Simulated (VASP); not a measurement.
Method: TPSS meta-GGA, VASP's PBE PAW potentials (set 64) (plane waves; VASP). For the first row: Run with 520 eV cut-off, 9×9×9 Γ-centred mesh, first-order Methfessel-Paxton smearing of 0.10 eV, potentials Al Pt.

| system | energy (eV/atom) |
|---|---|
| PtAl2 (fluorite) | -8.2853 |
| Al (fcc) | -7.9248 |
| Pt (fcc) | -6.6531 |

The references are the elements' solids at the same level; no temperature or zero-point terms are added.  Spin-orbit coupling is left out.

Q: What is the formation energy per atom of PtAl$_{2}$?

A: The references average (2×(-7.9248) + 1×(-6.6531))/3 = -7.5009 eV, so the formation energy is -8.2853 − (-7.5009) = -0.784 eV/atom.
